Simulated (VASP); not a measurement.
# Li5Mg3 (R-3m) in VASP: further runs

The runs below take Li5Mg3 through single point, relaxation of cell and atoms, with PBEsol.

Program: VASP 6.6.1. These are calculated values, not measurements. Logs are shortened: lines on timing, memory, paths and dates and some standing lists are left out, and cuts for length are marked.

### Step 1. The cell of the first run

Symmetry: R-3m, No. 166, trigonal system. Conventional cell: a = 6.156 Å, b = 6.156 Å, c = 15.006 Å, α = 90.00°, β = 90.00°, γ = 120.00°. Within 4.0 Å of Mg (site symmetry 2/m) lie 8 Li at 3.07 to 3.08 Å and 4 Mg at 3.08 Å. Within 4.0 Å of Li (site symmetry -3m) lie 6 Li at 3.07 Å and 6 Mg at 3.08 Å. Within 4.0 Å of Li (site symmetry 2/m) lie 4 Mg at 3.07 Å and 8 Li at 3.07 to 3.08 Å. Within 4.0 Å of Li (site symmetry -3m) lie 6 Mg at 3.07 Å and 6 Li at 3.08 Å.

### Step 2. Single point, PBEsol

The input, INCAR:

```
PREC = Accurate
ENCUT = 520
EDIFF = 1E-7
ISMEAR = -1
SIGMA = 0.1
LREAL = F
LASPH = T
NELM = 60
ALGO = Normal
ISIF = 2
LWAVE = F
LCHARG = F
GGA = PS
NBANDS = 20
```

The input, KPOINTS:

```
Automatic mesh
0
Gamma
  5 5 5
```

The input, POSCAR:

```
Li5Mg3
1.0
    0.0140190146      4.3387314351      4.3387314351
    4.3527504497      0.0000000000      4.3527504497
    4.3527504497      4.3527504497      0.0000000000
Mg Li
3 5
Direct
    0.0000000000      0.0000000000      0.0000000000
    0.0000000000      0.0000000000      0.5000000000
    0.0000000000      0.5000000000      0.5000000000
    0.0000000000      0.5000000000      0.0000000000
    0.5000000000      0.0000000000      0.0000000000
    0.5000000000      0.0000000000      0.5000000000
    0.5000000000      0.5000000000      0.0000000000
    0.5000000000      0.5000000000      0.5000000000
```

Potentials or basis: VASP PAW PBE potentials, release 64 (Mg, Li_sv).

On the command line:

```console
$ cat potpaw_PBE.64/Mg/POTCAR potpaw_PBE.64/Li_sv/POTCAR > POTCAR
$ mpirun -np 1 vasp_std > vasp.out
```

OUTCAR:

```text
PREC = Accurate
   ENCUT = 520
   EDIFF = 1E-7
   ISMEAR = -1
   LREAL = F
   LASPH = T
   NELM = 60
   ISIF = 2
   GGA = PS

 ion  position               nearest neighbor table
   1  0.000  0.000  0.000-   5 3.07   7 3.07   5 3.07   7 3.07   6 3.07   6 3.07   3 3.08   4 3.08
                             2 3.08   2 3.08   3 3.08   4 3.08
   2  0.000  0.000  0.500-   6 3.07   8 3.07   6 3.07   8 3.07   5 3.07   5 3.07   3 3.08   4 3.08
                             1 3.08   1 3.08   4 3.08   3 3.08
   3  0.000  0.500  0.500-   8 3.07   6 3.07   6 3.07   8 3.07   7 3.07   7 3.07   1 3.08   2 3.08
                             2 3.08   1 3.08   4 3.08   4 3.08
   4  0.000  0.500  0.000-   1 3.08   3 3.08   2 3.08   3 3.08   1 3.08   2 3.08
   5  0.500  0.000  0.000-   1 3.07   1 3.07   2 3.07   2 3.07
   6  0.500  0.000  0.500-   2 3.07   3 3.07   2 3.07   3 3.07   1 3.07   1 3.07
   7  0.500  0.500  0.000-   1 3.07   1 3.07   3 3.07   3 3.07
   8  0.500  0.500  0.500-   3 3.07   2 3.07   2 3.07   3 3.07

  LATTYP: Found a trigonal (rhomboedric) cell.
 ALAT       =     6.1359088540
 COS(alpha) =     0.4967662747

  Lattice vectors:

 A1 = (  -4.3387314351,   4.3387314351,  -0.0140190146)
 A2 = (  -4.3387314351,  -0.0140190146,   4.3387314351)
 A3 = (   0.0140190146,   4.3387314351,   4.3387314351)

Analysis of symmetry for initial positions (statically):
=====================================================================
 Subroutine PRICEL returns:
 Original cell was already a primitive cell.

 Routine SETGRP: Setting up the symmetry group for a
 trigonal (rhombohedral) supercell.

 Subroutine GETGRP returns: Found 12 space group operations
 (whereof  4 operations were pure point group operations)
 out of a pool of 12 trial point group operations.

The static configuration has the point symmetry C_2h.
 The point group associated with its full space group is D_3d.

Analysis of symmetry for dynamics (positions and initial velocities):
=====================================================================
 Subroutine PRICEL returns:
 Original cell was already a primitive cell.

 Routine SETGRP: Setting up the symmetry group for a
 trigonal (rhombohedral) supercell.

 Subroutine GETGRP returns: Found 12 space group operations
 (whereof  4 operations were pure point group operations)
 out of a pool of 12 trial point group operations.

The dynamic configuration has the point symmetry C_2h.
 The point group associated with its full space group is D_3d.

 Subroutine INISYM returns: Found 12 space group operations
 (whereof  4 operations are pure point group operations),
 and found     1 'primitive' translations

----------------------------------------------------------------------------------------

                                     Primitive cell

  volume of cell :     164.1414

  direct lattice vectors                    reciprocal lattice vectors
     0.014019015  4.338731435  4.338731435    -0.115427539  0.115427539  0.115427539
     4.352750450  0.000000000  4.352750450     0.115055778 -0.115055778  0.114684018
     4.352750450  4.352750450  0.000000000     0.115055778  0.114684018 -0.115055778

  length of vectors
     6.135908854  6.155718720  6.155718720     0.199926361  0.199068049  0.199068049

  position of ions in fractional coordinates (direct lattice)
     0.000000000  0.000000000  0.000000000
     0.000000000  0.000000000  0.500000000
     0.000000000  0.500000000  0.500000000
     0.000000000  0.500000000  0.000000000
     0.500000000  0.000000000  0.000000000
     0.500000000  0.000000000  0.500000000
     0.500000000  0.500000000  0.000000000
     0.500000000  0.500000000  0.500000000

  ion indices of the primitive-cell ions
   primitive index   ion index
                 1           1
                 2           2
                 3           3
                 4           4
                 5           5
                 6           6
                 7           7
                 8           8

----------------------------------------------------------------------------------------

 KPOINTS: Automatic mesh

Automatic generation of k-mesh.
 Grid dimensions read from file:
 generate k-points for:    5    5    5

 Generating k-lattice:

  Cartesian coordinates                     Fractional coordinates (reciprocal lattice)
    -0.023085508  0.023085508  0.023085508     0.200000000  0.000000000  0.000000000
     0.023011156 -0.023011156  0.022936804     0.000000000  0.200000000  0.000000000
     0.023011156  0.022936804 -0.023011156     0.000000000  0.000000000  0.200000000

  Length of vectors
     0.039985272  0.039813610  0.039813610

  Shift w.r.t. Gamma in fractional coordinates (k-lattice)
     0.000000000  0.000000000  0.000000000

 Subroutine IBZKPT returns following result:
 ===========================================

 Found     19 irreducible k-points:

 Following reciprocal coordinates:
            Coordinates               Weight
  0.000000  0.000000  0.000000      1.000000
  0.200000  0.000000  0.000000      2.000000
  0.400000  0.000000  0.000000      2.000000
  0.000000  0.200000  0.000000      6.000000
  0.200000  0.200000  0.000000      6.000000
  0.400000  0.200000  0.000000      6.000000
[... 11 lines left out ...]
  0.400000 -0.400000  0.200000     12.000000
 -0.400000 -0.400000  0.200000      6.000000
   k-points           NKPTS =     19   k-points in BZ     NKDIM =     19   number of bands    NBANDS=     20
   number of dos      NEDOS =    301   number of ions     NIONS =      8
   total plane-waves  NPLWV = 110592
   dimension x,y,z NGX =    48 NGY =   48 NGZ =   48
   dimension x,y,z NGXF=    96 NGYF=   96 NGZF=   96
   ions per type =               3   5
   NGX,Y,Z   is equivalent  to a cutoff of  13.01, 12.96, 12.96 a.u.
   NGXF,Y,Z  is equivalent  to a cutoff of  26.01, 25.93, 25.93 a.u.
 SYSTEM =  unknown system
   PREC   = accura    normal or accurate (medium, high low for compatibility)
   ISTART =      0    job   : 0-new  1-cont  2-samecut
   ICHARG =      2    charge: 1-file 2-atom 10-const
   ISPIN  =      1    spin polarized calculation?
   LNONCOLLINEAR =      F non collinear calculations
   LSORBIT =      F    spin-orbit coupling
   LASPH  =      T    aspherical Exc in radial PAW
   ENCUT  =  520.0 eV  38.22 Ry    6.18 a.u.  11.41 11.45 11.45*2*pi/ulx,y,z
   NELM   =     60;   NELMIN=  2; NELMDL= -5     # of ELM steps
   EDIFF  = 0.1E-06   stopping-criterion for ELM
   LREAL  =      F    real-space projection
   EDIFFG = 0.1E-05   stopping-criterion for IOM
   NSW    =      0    number of steps for IOM
   IBRION =     -1    ionic relax: 0-MD 1-quasi-New 2-CG
   NFREE  =      0    steps in history (QN), initial steepest desc. (CG)
   ISIF   =      2    stress and relaxation
   ISYM   =      2    0-nonsym 1-usesym 2-fastsym
   POTIM  = 0.5000    time-step for ionic-motion
   TEBEG  =    0.0;   TEEND  =   0.0 temperature during run
   PSTRESS=    0.0 pullay stress
   NELECT =      21.0000    total number of electrons
   NUPDOWN=      -1.0000    fix difference up-down
   EMIN   =  10.00;   EMAX   =-10.00  energy-range for DOS
   EFERMI =   0.00;   METHOD = LEGACY
   ISMEAR =    -1;   SIGMA  =   0.10  broadening in eV -4-tet -1-fermi 0-gaus
   EFERMI_NEDOS =   21; number of points for ismear=-14 and -15
   IALGO  =     38    algorithm
   IMIX   =      4    mixing-type and parameters
     AMIX     =   0.40;   BMIX     =  1.00
     AMIX_MAG =   1.60;   BMIX_MAG =  1.00
  volume/ion in A,a.u.               =      20.52       138.46
  Fermi-wavevector in a.u.,A,eV,Ry     =   0.824914  1.558861  9.258530  0.680483
  Thomas-Fermi vector in A             =   1.936681
   LORBIT       =      0    0 simple, 1 ext, 2 COOP (PROOUT), +10 PAW based schemes
   GGA     = PS    functional components
   LHFCALC =     F    Hartree Fock is set to
   AEXX    =    0.0000 exact exchange contribution
   IVDW    =     0    specifies the selected vdW correction
   LEPSILON=     F    determine dielectric tensor
   LRPA    =     F    only Hartree local field effects (RPA)
 non-spin polarized calculation
  energy-cutoff  :      520.00
  volume of cell :      164.14
 maximum number of plane-waves:      4465
 NGX is ok and might be reduce to    48
   NGX = 23   NGY = 23   NGZ = 23

 number of electron      20.9999985 magnetization

 Free energy of the ion-electron system (eV)
  ---------------------------------------------------
  ext. energy  EPLUGINS =         0.00000000
  ---------------------------------------------------
  free energy    TOTEN  =       -15.30637458 eV

  energy without entropy =      -15.16946606  energy(sigma->0) =      -15.23792032

 E-fermi :   1.4965     XC(G=0):  -7.7498

 val. band max:        1.4930862412   @ k =  -0.2000   0.2000   0.0000
 cond. band min:       1.5067545166   @ k =   0.4000   0.2000   0.0000
 fundamental gap:      0.0136682754
 Fermi energy:         1.4965305444

 k-point     1 :       0.0000    0.0000    0.0000
  band No.  band energies     occupation
      1     -44.3486      2.00000
      2     -44.3392      2.00000
      3     -44.3392      2.00000
      4     -44.2394      2.00000
      5     -44.1840      2.00000
      6      -3.8366      2.00000
[... 12 lines left out ...]
     19       5.0051      0.00000
     20       5.0051      0.00000

 k-point     2 :       0.2000    0.0000    0.0000
  band No.  band energies     occupation
      1     -44.3484      2.00000
      2     -44.3392      2.00000
      3     -44.3392      2.00000
      4     -44.2394      2.00000
      5     -44.1839      2.00000
      6      -3.6889      2.00000
[... 12 lines left out ...]
     19       5.5726      0.00000
     20       5.5726      0.00000

 k-point     3 :       0.4000    0.0000    0.0000
  band No.  band energies     occupation
      1     -44.3483      2.00000
      2     -44.3391      2.00000
      3     -44.3391      2.00000
      4     -44.2396      2.00000
      5     -44.1839      2.00000
      6      -3.3578      2.00000
[... 12 lines left out ...]
     19       5.7486      0.00000
     20       6.8194      0.00000

 k-point     4 :       0.0000    0.2000    0.0000
  band No.  band energies     occupation
      1     -44.3477      2.00000
      2     -44.3400      2.00000
      3     -44.3392      2.00000
      4     -44.2394      2.00000
      5     -44.1840      2.00000
      6      -3.6381      2.00000
[... 12 lines left out ...]
     19       5.6205      0.00000
     20       5.7135      0.00000

 k-point     5 :       0.2000    0.2000    0.0000
  band No.  band energies     occupation
      1     -44.3477      2.00000
      2     -44.3400      2.00000
      3     -44.3392      2.00000
      4     -44.2394      2.00000
      5     -44.1840      2.00000
      6      -3.5873      2.00000
[... 12 lines left out ...]
     19       5.1111      0.00000
     20       6.8990      0.00000
[... 238 lines left out ...]
      6      -2.8184      2.00000
[... 12 lines left out ...]
     19       6.7211      0.00000
     20       7.2723      0.00000

 k-point    17 :       0.0000   -0.4000    0.2000
  band No.  band energies     occupation
      1     -44.3447      2.00000
      2     -44.3427      2.00000
      3     -44.3392      2.00000
      4     -44.2394      2.00000
      5     -44.1840      2.00000
      6      -2.6718      2.00000
[... 12 lines left out ...]
     19       6.4965      0.00000
     20       6.9684      0.00000

 k-point    18 :       0.4000   -0.4000    0.2000
  band No.  band energies     occupation
      1     -44.3446      2.00000
      2     -44.3428      2.00000
      3     -44.3392      2.00000
      4     -44.2395      2.00000
      5     -44.1840      2.00000
      6      -2.5733      2.00000
[... 12 lines left out ...]
     19       6.6615      0.00000
     20       7.1420      0.00000

 k-point    19 :      -0.4000   -0.4000    0.2000
  band No.  band energies     occupation
      1     -44.3446      2.00000
      2     -44.3428      2.00000
      3     -44.3391      2.00000
      4     -44.2395      2.00000
      5     -44.1840      2.00000
      6      -2.3896      2.00000
[... 12 lines left out ...]
     19       6.3650      0.00000
     20       6.4339      0.00000

------------------------ aborting loop because EDIFF is reached ----------------------------------------

  FORCE on cell =-STRESS in cart. coord.  units (eV):
  Direction    XX          YY          ZZ          XY          YZ          ZX
  --------------------------------------------------------------------------------------
  -------------------------------------------------------------------------------------
  Total       -0.0340626     -0.0340626     -0.0340626     -0.0034732      0.0034732     -0.0034732
  in kB       -0.3324841     -0.3324841     -0.3324841     -0.0339016      0.0339016     -0.0339016
  external PRESSURE =      -0.3324841 kB  Pullay stress =       0.0000000 kB

 VOLUME and BASIS-vectors are now :
 -----------------------------------------------------------------------------
  energy-cutoff  :      520.00
  volume of cell :      164.14
      direct lattice vectors                 reciprocal lattice vectors
     0.014019015  4.338731435  4.338731435    -0.115427539  0.115427539  0.115427539
     4.352750450  0.000000000  4.352750450     0.115055778 -0.115055778  0.114684018
     4.352750450  4.352750450  0.000000000     0.115055778  0.114684018 -0.115055778

 POSITION                                       TOTAL-FORCE (eV/Angst)
 -----------------------------------------------------------------------------------
      0.00000      0.00000      0.00000         0.000000     -0.000000     -0.000000
      2.17638      2.17638      0.00000         0.000000     -0.000000      0.000000
      4.35275      2.17638      2.17638         0.000000     -0.000000      0.000000
      2.17638      0.00000      2.17638         0.000000     -0.000000      0.000000
      0.00701      2.16937      2.16937         0.000000      0.000000      0.000000
      2.18338      4.34574      2.16937         0.000000     -0.000000      0.000000
      2.18338      2.16937      4.34574         0.000000     -0.000000      0.000000
      4.35976      4.34574      4.34574        -0.000000     -0.000000      0.000000
 -----------------------------------------------------------------------------------
    total drift:                                0.000000      0.000000      0.000000

  FREE ENERGIE OF THE ION-ELECTRON SYSTEM (eV)
  ---------------------------------------------------
  free  energy   TOTEN  =       -15.3063745767 eV

  energy  without entropy=      -15.1694660646  energy(sigma->0) =      -15.23792032
```

It took 32 s on 1 thread of Intel Xeon Platinum 8559C (Emerald Rapids), shared host; peak memory 0.32 GiB.

What came out:

| Quantity | Value |
| --- | --- |
| Free energy | -15.3064 eV |
| Band gap on the k mesh | zero (an odd number of electrons leaves a band half filled) |

Levels at points of the mesh, in eV from the Fermi level:
```
           k point  band 9  band 10  band 11  band 12  band 13  band 14
(0.00, 0.00, 0.00)   -0.66    -0.66     0.45     0.45     0.92     0.92
```

Caveat: the cutoff is under 1.25 times the usual one of these potentials, so pressure, stress and relaxed cells hold a basis-set (Pulay) error; the PAW data sets were made with another functional, which shifts forces and pressure a little.

(Continued in part 2 of 2.)
